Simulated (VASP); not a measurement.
VASP runs on CoBr₂ (space group P-3m1) share one base input (PBEsol GGA, plane waves, VASP's PBE PAW potentials (set 64)) and change the settings named in each case.

### POSCAR
```
CoBr2
3.743190
  1.0000000000   0.0000000000   0.0000000000
 -0.5000000000   0.8660255023   0.0000000000
  0.0000000000   0.0000000000   1.7131991697
Co Br
1 2
Cart
  0.0000000000   0.0000000000   0.0000000000
 -0.0000005000   0.5773506235   0.3802616877
  0.5000005000   0.2886748788   1.3329374820
```

INCAR:
```
! general
SYSTEM  = CoBr2
PREC    = Accurate
ENCUT   = 300
LREAL   = .False.
LASPH   = .True.

! electronic loop
EDIFF   = 1E-6
NELM    = 100
ALGO    = Normal
LMAXMIX = 4

! smearing
ISMEAR  = 0
SIGMA   = 0.05

! functional
GGA     = PS

! spin
ISPIN   = 2

! ions
ISIF    = 2

! output
LWAVE   = .False.
LCHARG  = .False.
LORBIT  = 11
```

KPOINTS:
```
Automatic mesh
0
Gamma
7 7 4
0 0 0
```

POTCAR, in this order: Co Br (PBE.64 set). Program: vasp_std. The INCAR's line for the spin-polarised start is left out here.

```csv
change,E(σ→0) (eV/atom),pressure (GPa),largest force (eV/Å),−TS (eV)
base run,-4.0398,-2.88,0.328,-0.0011
"GGA removed, POTCAR Co Br (LDA.64 set)",-4.2471,-5.59,0.549,-0.0144
KPOINTS 4×4×2 Γ-centred mesh,-4.0351,-2.74,0.327,-0.0003
"LDAU = .TRUE., LDAUJ = 0 0, LDAUL = 2 -1, LDAUTYPE = 2, LDAUU = 2.0 0",-3.7905,-1.74,0.222,0.0000
```
 Energies of different potentials or functionals have different zeros.  The run has a spin-polarised start. Other spin orders were not tried in this run. At 300 eV the pressure can carry a Pulay error.

Left out are runs that ran out of time, are held back, or changed the cell or the kind of run, fixed moments of cells without a moment, rows past the twelfth, gaps on odd meshes, pressures of charged cells and columns that move by less than the noise.

The structure comes from a computed database's CoBr2 entry (P-3m1); how it stands against other phases isn't given here. The cell was not relaxed at this level, forces remain on its atoms.
